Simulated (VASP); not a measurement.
The input files of a VASP run:

**KPOINTS**
```
Automatic mesh
0
Gamma
3 3 2
0 0 0
```

**POSCAR**
```
P
1
    3.1274535000    -9.9020280000    -0.0000000000
    3.1274535000     9.9020280000     0.0000000000
    0.0000000000     0.0000000000     8.2768860000
P
4
Direct
  0.1017000000   0.8983000000   0.9194000000
  0.3983000000   0.6017000000   0.4194000000
  0.6017000000   0.3983000000   0.5806000000
  0.8983000000   0.1017000000   0.0806000000
```

### INCAR
```
SYSTEM = P
PREC = Accurate
ENCUT = 400
EDIFF = 1E-6
NELM = 100
ALGO = Normal
LREAL = .FALSE.
LASPH = .TRUE.
ISMEAR = 0
SIGMA = 0.05
GGA = PE
LWAVE = .FALSE.
LCHARG = .FALSE.
ISIF = 2
```

POTCAR, in this order: P (PBE.64 set). Program: vasp_std.

Task: What happens when VASP runs on this input?

Result: There is a fault: the lattice was typed in bohr, and VASP reads ångström. The run ends without an error. Against the sound run, the energy per atom (σ→0) rises by 4.373 eV/atom; the pressure falls by 3.93 GPa; the largest force goes up by 0.944 eV/Å; the volume grows by 570 %. Both runs are without spin polarisation. In the stretched cell the P atoms are nearly free and would carry moments, so a spin-polarised run would give a smaller rise in energy.

**standard output**
```
 POSCAR found type information on POSCAR P
 POSCAR found :  1 types and       4 ions
 Reading from existing POTCAR
 Reading from existing POTCAR
 LDA part: xc-table for (Slater+PW92), standard interpolation
 POSCAR, INCAR and KPOINTS ok, starting setup
 WAVECAR not read
 entering main loop
       N       E                     dE             d eps       ncg     rms          rms(c)
DAV:   1     0.779323285477E+02    0.77932E+02   -0.49245E+03   224   0.765E+02
DAV:   2     0.737904915519E+01   -0.70553E+02   -0.69410E+02   314   0.122E+02
DAV:   3    -0.338857703151E+01   -0.10768E+02   -0.10568E+02   230   0.487E+01
DAV:   4    -0.389377978530E+01   -0.50520E+00   -0.50238E+00   310   0.117E+01
DAV:   5    -0.398704524190E+01   -0.93265E-01   -0.92861E-01   386   0.276E+00    0.120E+00
DAV:   6    -0.396505195461E+01    0.21993E-01   -0.14999E-01   320   0.158E+00    0.677E-01
DAV:   7    -0.396378861634E+01    0.12633E-02   -0.81989E-02   280   0.133E+00    0.285E-01
DAV:   8    -0.396532068220E+01   -0.15321E-02   -0.77375E-03   308   0.460E-01    0.623E-02
DAV:   9    -0.396510506440E+01    0.21562E-03   -0.20801E-03   394   0.165E-01    0.430E-02
DAV:  10    -0.396499819829E+01    0.10687E-03   -0.44191E-04   296   0.120E-01    0.235E-02
DAV:  11    -0.396498928563E+01    0.89127E-05   -0.13904E-04   298   0.700E-02    0.120E-02
DAV:  12    -0.396498740362E+01    0.18820E-05   -0.45728E-05   324   0.456E-02    0.670E-03
DAV:  13    -0.396498856335E+01   -0.11597E-05   -0.95938E-06   374   0.197E-02    0.186E-03
DAV:  14    -0.396498874887E+01   -0.18552E-06   -0.10820E-06   248   0.737E-03
   1 F= -.39649887E+01 E0= -.39649887E+01  d E =-.149432E-06
```

**OUTCAR**
```
------------------------ aborting loop because EDIFF is reached ----------------------------------------
  FORCE on cell =-STRESS in cart. coord.  units (eV):
  Direction    XX          YY          ZZ          XY          YZ          ZX
  --------------------------------------------------------------------------------------
  Total       -7.2544619     -5.4679834     -6.3403078      0.0000000      0.0000000      0.0000000
  in kB      -22.6727293    -17.0893596    -19.8156782      0.0000000      0.0000000      0.0000000
  external PRESSURE =     -19.8592557 kB  Pullay stress =       0.0000000 kB
  volume of cell :      512.64
      direct lattice vectors                 reciprocal lattice vectors
     3.127453500 -9.902028000  0.000000000     0.159874479 -0.050494707  0.000000000
     3.127453500  9.902028000  0.000000000     0.159874479  0.050494707  0.000000000
     0.000000000  0.000000000  8.276886000     0.000000000  0.000000000  0.120818385
 POSITION                                       TOTAL-FORCE (eV/Angst)
 -----------------------------------------------------------------------------------
      3.12745      7.88796      7.60977         0.000000      0.669486     -0.731604
      3.12745      2.01407      3.47133         0.000000     -0.669486     -0.731604
      3.12745     -2.01407      4.80556         0.000000      0.669486      0.731604
      3.12745     -7.88796      0.66712         0.000000     -0.669486      0.731604
 -----------------------------------------------------------------------------------
    total drift:                               -0.000000      0.000000     -0.000000
  FREE ENERGIE OF THE ION-ELECTRON SYSTEM (eV)
  ---------------------------------------------------
  free  energy   TOTEN  =        -3.9649887489 eV

  energy  without entropy=       -3.9649885994  energy(sigma->0) =       -3.96498867
```
(Selected blocks of OUTCAR.)

To mend it, correct POSCAR, correct KPOINTS.
### POSCAR
```
P
1
    1.6550000000    -5.2400000000    -0.0000000000
    1.6550000000     5.2400000000     0.0000000000
    0.0000000000     0.0000000000     4.3800000000
P
4
Direct
  0.1017000000   0.8983000000   0.9194000000
  0.3983000000   0.6017000000   0.4194000000
  0.6017000000   0.3983000000   0.5806000000
  0.8983000000   0.1017000000   0.0806000000
```
### KPOINTS
```
Automatic mesh
0
Gamma
6 6 5
0 0 0
```
The mended run (PBE GGA, plane waves, VASP's PBE PAW potentials (set 64)) converges, and its OSZICAR ends with
```
   1 F= -.21457108E+02 E0= -.21457058E+02  d E =-.995744E-04
```

The compound is P in the black structure. The cell was not relaxed at this level.
